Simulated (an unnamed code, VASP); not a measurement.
# GeS (puckered GeS, 1 layer) in two plane-wave programs, part 2 of 2

Aim: how closely do two programs agree when they are given the same cell, functional and k mesh? The structure shown is the start of the unnamed-code relaxation below; VASP solves that cell, so the two are compared at the walk's first step.

VASP 6.6.1 and the unnamed code.

So far: Starting point; the unnamed code: relaxation, PBE.

## 3. VASP: single point, PBE, start cell

Level of this step: PBE; plane waves and PAW (Ge_d, S) (VASP).

The same cell, functional, mesh and smearing now go to VASP, with its own data sets.

Lines of VASP's logs that name or quote its potential files are left out.

INCAR

```
SYSTEM = GeS
PREC = Accurate
ENCUT = 410
EDIFF = 1E-06
NELM = 120
ISMEAR = -1
SIGMA = 0.05
LREAL = .FALSE.
ALGO = Normal
GGA = PE
NBANDS = 26
LORBIT = 11
LWAVE = .FALSE.
LCHARG = .FALSE.
ISIF = 2
LDIPOL = .TRUE.
IDIPOL = 3
DIPOL = 0.5 0.5 0.5
LVHAR = .TRUE.
LASPH = .TRUE.
GGA_COMPAT = .FALSE.
EFERMI = MIDGAP
NELMDL = -8
```

POSCAR

```
GeS
1.0
    4.4700000000      0.0000000000      0.0000000000
    0.0000000000      3.6700000000      0.0000000000
    0.0000000000      0.0000000000     17.4400000000
Ge S
2 2
Direct
    0.0600000000      0.0000000000      0.4300458716
    0.5600000000      0.5000000000      0.5699541284
    0.4400000000      0.5000000000      0.4357798165
    0.9400000000      0.0000000000      0.5642201835
```

KPOINTS

```
Automatic mesh
0
Gamma
8 8 1
0 0 0
```

Potentials, in the order of the species: Ge_d and S (PBE family, release 64).

Started as:

```console
$ mpirun -np 1 vasp_std
```

Numbers of over 12 decimals in the logs are rounded to 6 here.

The log of the run:

```text
[banner, memory and clock lines left out]
running    1 mpi-ranks, on    1 nodes
 distrk:  each k-point on    1 cores,    1 groups
 distr:  one band on    1 cores,    1 groups

 POSCAR found type information on POSCAR GeS
 POSCAR found :  2 types and       4 ions
 LDA part: xc-table for (Slater+PW92), standard interpolation
 POSCAR, INCAR and KPOINTS ok, starting setup
 FFT: planning ... GRIDC
 FFT: planning ... GRID_SOFT
 FFT: planning ... GRID
 WAVECAR not read
 entering main loop
       N       E                     dE             d eps       ncg     rms          rms(c)
DAV:   1     0.301655172792E+03    0.30166E+03   -0.17400E+04  1486   0.166E+03
DAV:   2     0.302772989310E+02   -0.27138E+03   -0.26586E+03  1506   0.361E+02
DAV:   3    -0.169002527612E+02   -0.47178E+02   -0.46515E+02  2030   0.148E+02
DAV:   4    -0.186215839564E+02   -0.17213E+01   -0.17164E+01  1524   0.348E+01
DAV:   5    -0.186922847672E+02   -0.70701E-01   -0.70662E-01  2062   0.675E+00
DAV:   6    -0.186933722793E+02   -0.10875E-02   -0.10874E-02  1982   0.674E-01
DAV:   7    -0.186934109908E+02   -0.38712E-04   -0.38711E-04  2056   0.114E-01
DAV:   8    -0.186934131969E+02   -0.22060E-05   -0.22060E-05  1966   0.254E-02    0.857E+00
DAV:   9    -0.181996535432E+02    0.49376E+00   -0.14580E+00  1760   0.643E+00    0.586E+00
DAV:  10    -0.181885683047E+02    0.11085E-01   -0.33605E-01  1862   0.277E+00    0.140E+00
DAV:  11    -0.181799173865E+02    0.86509E-02   -0.50737E-02  1766   0.155E+00    0.299E-01
DAV:  12    -0.181780255701E+02    0.18918E-02   -0.60482E-03  1592   0.584E-01    0.134E-01
DAV:  13    -0.181776364740E+02    0.38910E-03   -0.67216E-04  1762   0.142E-01    0.661E-02
DAV:  14    -0.181770859227E+02    0.55055E-03   -0.71056E-04  1626   0.112E-01    0.359E-02
[...]
DAV:  18    -0.181774153391E+02   -0.69526E-04   -0.32443E-05  1348   0.178E-02    0.461E-03
DAV:  19    -0.181774902185E+02   -0.74879E-04   -0.42845E-06  1312   0.758E-03    0.361E-03
DAV:  20    -0.181776283911E+02   -0.13817E-03   -0.12754E-05  1242   0.109E-02    0.361E-03
DAV:  21    -0.181776536224E+02   -0.25231E-04   -0.13114E-06  1290   0.380E-03    0.182E-03
DAV:  22    -0.181776716144E+02   -0.17992E-04   -0.12551E-06  1212   0.324E-03    0.558E-04
DAV:  23    -0.181776758277E+02   -0.42133E-05   -0.23118E-07  1160   0.179E-03    0.341E-04
DAV:  24    -0.181776769434E+02   -0.11157E-05   -0.52675E-08  1088   0.844E-04    0.172E-04
DAV:  25    -0.181776773448E+02   -0.40142E-06   -0.19527E-08  1044   0.673E-04
   1 F= -.18177677E+02 E0= -.18177677E+02  d E =-.231313E-07
```

OUTCAR, selected parts (step 3):

```text
ion  position               nearest neighbor table
   1  0.060  0.000  0.430-   4 2.40   3 2.50   3 2.50
   2  0.560  0.500  0.570-   3 2.40   4 2.50   4 2.50
   3  0.440  0.500  0.436-   2 2.40   1 2.50   1 2.50
   4  0.940  0.000  0.564-   1 2.40   2 2.50   2 2.50

  LATTYP: Found a simple orthorhombic cell.
 ALAT       =     3.6700000000
 B/A-ratio  =     1.2179836512
 C/A-ratio  =     4.7520435967

 Subroutine GETGRP returns: Found  4 space group operations
 (whereof  2 operations were pure point group operations)

The static configuration has the point symmetry C_1h.
 The point group associated with its full space group is C_2v.

 Found     25 irreducible k-points:

   k-points           NKPTS =     25   k-points in BZ     NKDIM =     25   number of bands    NBANDS=     26

   dimension x,y,z NGX =    30 NGY =   24 NGZ =  120
   dimension x,y,z NGXF=    60 NGYF=   48 NGZF=  240

   ENCUT  =  410.0 eV  30.13 Ry    5.49 a.u.   7.38  6.06 28.79*2*pi/ulx,y,z

   NELECT =      40.0000    total number of electrons

 k-points in reciprocal lattice and weights: Automatic mesh
   0.00000000  0.00000000  0.00000000       0.016
   0.12500000  0.00000000  0.00000000       0.031
   0.25000000  0.00000000  0.00000000       0.031
   0.37500000  0.00000000  0.00000000       0.031
   0.50000000  0.00000000  0.00000000       0.016
   0.00000000  0.12500000  0.00000000       0.031
   0.12500000  0.12500000  0.00000000       0.062
   0.25000000  0.12500000  0.00000000       0.062
   0.37500000  0.12500000  0.00000000       0.062
[...]
0.37500000  0.50000000  0.00000000       0.031
   0.50000000  0.50000000  0.00000000       0.016

 dipolmoment           0.000000      0.000000     -0.000000 electrons x Angstroem

 average (electrostatic) potential at core
       1 -81.0769       2 -81.0769       3 -93.4562       4 -93.4562

 E-fermi :  -1.4451

 k-point     1 :       0.0000    0.0000    0.0000
  band No.  band energies     occupation
    ...
     16      -5.7678      2.00000
     17      -4.9954      2.00000
     18      -3.8370      2.00000
     19      -3.6579      2.00000
     20      -2.4988      2.00000
     21      -0.2436      0.00000
     22       0.8056      0.00000
     23       1.4144      0.00000
     24       2.1473      0.00000
     25       2.2740      0.00000
    ...

 k-point     2 :       0.1250    0.0000    0.0000
  band No.  band energies     occupation
    ...
     16      -5.4841      2.00000
     17      -4.9255      2.00000
     18      -3.6648      2.00000
     19      -3.4923      2.00000
     20      -2.6694      2.00000
     21      -0.1134      0.00000
     22       0.8778      0.00000
     23       1.0704      0.00000
     24       1.9238      0.00000
     25       2.3748      0.00000
    ...

 k-point     3 :       0.2500    0.0000    0.0000
  band No.  band energies     occupation
    ...
     16      -4.8550      2.00000
     17      -4.7268      2.00000
     18      -3.7121      2.00000
     19      -3.0408      2.00000
     20      -2.7458      2.00000
     21       0.2347      0.00000
     22       0.3148      0.00000
     23       0.9542      0.00000
     24       1.5170      0.00000
     25       2.5770      0.00000
    ...

  Total       -0.7716811     -0.3019442      0.0774168      0.0000000      0.0000000      0.0000000
  in kB       -4.3214391     -1.6908973      0.4335366      0.0000000      0.0000000      0.0000000
  external PRESSURE =      -1.8595999 kB  Pullay stress =       0.0000000 kB

  energy-cutoff  :      410.00
  volume of cell :      286.10
      direct lattice vectors                 reciprocal lattice vectors
     4.470000000  0.000000000  0.000000000     0.223713647  0.000000000  0.000000000
     0.000000000  3.670000000  0.000000000     0.000000000  0.272479564  0.000000000
     0.000000000  0.000000000 17.440000000     0.000000000  0.000000000  0.057339450

 POSITION                                       TOTAL-FORCE (eV/Angst)
 -----------------------------------------------------------------------------------
      0.26820      0.00000      7.50000         0.151073      0.000000     -0.100439
      2.50320      1.83500      9.94000         0.151073      0.000000      0.100439
      1.96680      1.83500      7.60000        -0.151073      0.000000      0.020765
      4.20180      0.00000      9.84000        -0.151073      0.000000     -0.020765
 -----------------------------------------------------------------------------------
    total drift:                                0.004317      0.000000     -0.000030

  FREE ENERGIE OF THE ION-ELECTRON SYSTEM (eV)
  ---------------------------------------------------
  free  energy   TOTEN  =       -18.1776773448 eV

  energy  without entropy=      -18.1776773217  energy(sigma->0) =      -18.17767733

 vacuum level on the upper side and lower side of the slab         2.818         2.818

 total charge
# of ion       s       p       d       tot
------------------------------------------
    1        1.319   0.789  10.029  12.136
    2        1.319   0.789  10.029  12.136
    3        1.354   2.332   0.000   3.686
    4        1.354   2.332   0.000   3.686
--------------------------------------------------
tot          5.346   6.241  20.057  31.644

[... 3 further parts left out ...]
```

## 4. Side by side

Known differences besides the potentials themselves: the cutoff is 420 eV in the unnamed code and 410 eV in VASP. Total energies have different zeros and are not compared.

Forces (eV/Å; atoms numbered as in POSCAR):

| atom | unnamed code x, y, z | VASP x, y, z |
| --- | --- | --- |
| Ge1 | 0.157, 0.000, -0.108 | 0.151, 0.000, -0.100 |
| Ge2 | 0.157, 0.000, 0.108 | 0.151, 0.000, 0.100 |
| S3 | -0.157, 0.000, 0.020 | -0.151, 0.000, 0.021 |
| S4 | -0.157, 0.000, -0.020 | -0.151, 0.000, -0.021 |

The forces differ by 4.7 meV/Å r.m.s., which is 4.9 % of the r.m.s. force of 0.097 eV/Å (both taken over all components). Where the cell holds vacuum, a pressure given here is an average over it and none of the material.

## 5. Results

```
r.m.s. force difference (single point, PBE, start cell) : 4.7 meV/Å
```

What this shows: The r.m.s. force difference is 4.7 meV/Å (single point, PBE, start cell), within the 12 meV/Å picked in this series as the mark of a large difference. How closely two codes agree says nothing of how well the functional describes the real material.

[Lines on the potential files, build, host, timing and source positions are cut from VASP's logs without a mark.]

[Logs are printed without paths, hosts, clocks, repeated set-up lines and the standing remarks that a program may print on its own settings, such as how far it seeks lower states.]

[Hosts, paths, dates, database ids (printed as entryN), source tags and the programs' standing remarks are cut or masked in the printed files.]

[VASP runs that did not converge can be left out without a line of their own.]
